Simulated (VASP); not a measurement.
Calculation: PBE GGA, VASP's PBE PAW potentials (set 64) (plane waves; VASP).

VASP input:

### INCAR
```
# general
SYSTEM  = Er
PREC    = Accurate
ENCUT   = 480
LREAL   = .False.
LASPH   = .True.

# electronic loop
EDIFF   = 1E-7
NELM    = 100
ALGO    = Normal
LMAXMIX = 6

# smearing
ISMEAR  = 1
SIGMA   = 0.1

# functional
GGA     = PE

# ions
IBRION  = 2
NSW     = 30
ISIF    = 2
EDIFFG  = -0.01

# output
LWAVE   = .False.
LCHARG  = .False.
```

POSCAR:
```
Er
1
    1.7914734338    -3.1029225618     0.0089573672
    1.7914734338     3.1029225618     0.0089573672
    0.0276737579     0.0000000000     5.5347515766
Er
2
Direct
  0.3333330000   0.6666670000   0.2500000000
  0.6666670000   0.3333330000   0.7500000000
```

KPOINTS:
```
Regular mesh
0
gamma
12 12 6
0 0 0
```

POTCAR, in this order: Er_3 (PBE.64 set). Program: vasp_std.

The run wrote:

**OSZICAR**
```
       N       E                     dE             d eps       ncg     rms          rms(c)
DAV:   1     0.468551934638E+02    0.46855E+02   -0.84161E+03 10561   0.130E+03
DAV:   2    -0.629862325023E+01   -0.53154E+02   -0.51734E+02 10530   0.539E+02
DAV:   3    -0.887668059975E+01   -0.25781E+01   -0.24097E+01 11302   0.625E+01
DAV:   4    -0.898841500266E+01   -0.11173E+00   -0.10945E+00 11267   0.109E+01
DAV:   5    -0.899314352700E+01   -0.47285E-02   -0.46593E-02 10913   0.211E+00    0.246E+01
DAV:   6    -0.898761519248E+01    0.55283E-02   -0.31838E-02 10594   0.342E+00    0.147E+01
DAV:   7    -0.899670035983E+01   -0.90852E-02   -0.55269E-02 10248   0.445E+00    0.371E-01
DAV:   8    -0.899648431109E+01    0.21605E-03   -0.36419E-03 10238   0.885E-01    0.888E-02
DAV:   9    -0.899649348475E+01   -0.91737E-05   -0.20967E-04 10803   0.202E-01    0.328E-02
DAV:  10    -0.899648716707E+01    0.63177E-05   -0.27984E-05 10655   0.665E-02    0.452E-02
DAV:  11    -0.899648809727E+01   -0.93020E-06   -0.23948E-06 10568   0.194E-02    0.498E-03
DAV:  12    -0.899648841596E+01   -0.31869E-06   -0.21919E-07  6773   0.718E-03    0.200E-03
DAV:  13    -0.899648836762E+01    0.48346E-07   -0.38733E-08  5656   0.812E-03
   1 F= -.89964884E+01 E0= -.89969417E+01  d E =-.899649E+01
```

OUTCAR:
```
------------------------ aborting loop because EDIFF is reached ----------------------------------------
  FORCE on cell =-STRESS in cart. coord.  units (eV):
  Direction    XX          YY          ZZ          XY          YZ          ZX
  --------------------------------------------------------------------------------------
  Total        0.0386902      0.0379036      0.0817209      0.0000000      0.0000000     -0.1236145
  in kB        1.0074260      0.9869428      2.1278702      0.0000000      0.0000000     -3.2187075
  external PRESSURE =       1.3740797 kB  Pullay stress =       0.0000000 kB
  volume of cell :       61.53
      direct lattice vectors                 reciprocal lattice vectors
     1.791473434 -3.102922562  0.008957367     0.279106846 -0.161138407 -0.001395534
     1.791473434  3.102922562  0.008957367     0.279106846  0.161138407 -0.001395534
     0.027673758  0.000000000  5.534751577    -0.000903406  0.000000000  0.180681100
 POSITION                                       TOTAL-FORCE (eV/Angst)
 -----------------------------------------------------------------------------------
      1.79839      1.03431      1.39265        -0.000000     -0.000824      0.000000
      1.81223     -1.03431      4.16002         0.000000      0.000824     -0.000000
 -----------------------------------------------------------------------------------
    total drift:                               -0.000000      0.000000      0.000000
  FREE ENERGIE OF THE ION-ELECTRON SYSTEM (eV)
  ---------------------------------------------------
  free  energy   TOTEN  =        -8.9964883676 eV

  energy  without entropy=       -8.9978482526  energy(sigma->0) =       -8.99694166

 reached required accuracy - stopping structural energy minimisation
```
(Selected blocks of OUTCAR.)

OUTCAR:
```
 val. band max:        2.9625713447   @ k =   0.4167   0.4167   0.3333

 cond. band min:       2.9936376181   @ k =  -0.0833  -0.3333   0.1667


 Fermi energy:         2.9793641815

 k-point     1 :       0.0000    0.0000    0.0000
  band No.  band energies     occupation
      1     -22.0268      2.00000
      2     -21.5322      2.00000
      3     -21.5321      2.00000
      4     -21.4284      2.00000
      5     -21.4283      2.00000
      6     -21.3727      2.00000
      7      -2.5046      2.00000
      8       0.7552      2.00000
      9       4.0697     -0.00000
     10       4.9021     -0.00000
     11       4.9022     -0.00000
     12       5.4190      0.00000
     13       5.6442      0.00000

 k-point     2 :       0.0833    0.0000    0.0000
  band No.  band energies     occupation
      1     -22.0137      2.00000
      2     -21.5570      2.00000
      3     -21.5410      2.00000
      4     -21.4550      2.00000
      5     -21.4313      2.00000
      6     -21.3795      2.00000
      7      -2.3417      2.00000
      8       0.9137      2.00000
      9       3.8978     -0.00000
     10       4.5078     -0.00000
     11       5.0566      0.00000
     12       5.4424      0.00000
     13       5.7175      0.00000

 k-point     3 :       0.1667    0.0000    0.0000
  band No.  band energies     occupation
      1     -21.9761      2.00000
      2     -21.6254      2.00000
      3     -21.5645      2.00000
      4     -21.5262      2.00000
      5     -21.4403      2.00000
      6     -21.3997      2.00000
      7      -1.8735      2.00000
      8       1.3416      2.00000
      9       3.4656     -0.00000
     10       3.8845     -0.00000
     11       4.9918      0.00000
     12       5.4540      0.00000
     13       5.5338      0.00000

 k-point     4 :       0.2500   -0.0000   -0.0000
  band No.  band energies     occupation
      1     -21.9193      2.00000
      2     -21.7193      2.00000
      3     -21.6195      2.00000
...
```

The 4f electrons are frozen in the core of the lanthanide potential, so 4f levels, which can set the real gap, and their magnetism are missing.

The compound is Er in the hcp structure. This cell was strained or had an atom moved on purpose.
